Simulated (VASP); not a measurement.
Given:

```xyz
4
Lattice="1.6430 -2.8457 0.0000 1.6430 2.8457 0.0000 0.0000 0.0000 5.3047" Properties=species:S:1:pos:R:3 pbc="T T T"
Zn     1.6430    -0.9486     2.6590
Zn     1.6430     0.9486     0.0066
O      1.6430    -0.9486     4.6721
O      1.6430     0.9486     2.0198
```

These are PBE GGA, VASP's PBE PAW potentials (set 64) (plane waves; VASP 6.6.1) values and carry that method's errors. Settings: 600 eV cut-off, 8×8×4 Γ-centred mesh, Gaussian smearing of 0.050 eV, potentials Zn O.

Each row applies one change to this cell, which was relaxed at other settings and keeps the small stress of the first row; at a fixed cut-off the stress holds a Pulay part, so it need not integrate to ΔE exactly. Stress is in GPa, positive when the cell is compressed.

```json
[
 {"change": "none", "ΔE (meV/atom)": "0.0", "σxx": "0.04", "σyy": "0.04", "σzz": "-0.17", "largest shear component, with its sign (GPa)": "0.00"},
 {"change": "isotropic strain of -4.0 %", "ΔE (meV/atom)": "85.1", "σxx": "20.92", "σyy": "20.92", "σzz": "20.34", "largest shear component, with its sign (GPa)": "0.00"},
 {"change": "biaxial strain of +2.0 % in the xy plane with the ions relaxed", "ΔE (meV/atom)": "(withheld)", "σxx": "(withheld)", "σyy": "(withheld)", "σzz": "(withheld)", "largest shear component, with its sign (GPa)": "(withheld)"},
 {"change": "uniaxial strain of -1.5 % along y", "ΔE (meV/atom)": "(withheld)", "σxx": "(withheld)", "σyy": "(withheld)", "σzz": "(withheld)", "largest shear component, with its sign (GPa)": "(withheld)"},
 {"change": "biaxial strain of +3.0 % in the xy plane", "ΔE (meV/atom)": "19.5", "σxx": "-8.26", "σyy": "-8.26", "σzz": "-3.45", "largest shear component, with its sign (GPa)": "0.00"}
]
```

### Question
Complete the blanks.

### Answer

- uniaxial strain of -1.5 % along y, ΔE (meV/atom): 2.6
- uniaxial strain of -1.5 % along y, σxx: 1.36
- uniaxial strain of -1.5 % along y, σyy: 3.95
- uniaxial strain of -1.5 % along y, σzz: 0.78
- uniaxial strain of -1.5 % along y, largest shear component, with its sign (GPa): 0.00
- biaxial strain of +2.0 % in the xy plane with the ions relaxed, ΔE (meV/atom): 8.1
- biaxial strain of +2.0 % in the xy plane with the ions relaxed, σxx: -5.52
- biaxial strain of +2.0 % in the xy plane with the ions relaxed, σyy: -5.52
- biaxial strain of +2.0 % in the xy plane with the ions relaxed, σzz: -3.39
- biaxial strain of +2.0 % in the xy plane with the ions relaxed, largest shear component, with its sign (GPa): 0.00

Failed runs are left out, and for metals the shear rows, which the mesh's noise covers.

The compound is ZnO in the wurtzite structure.
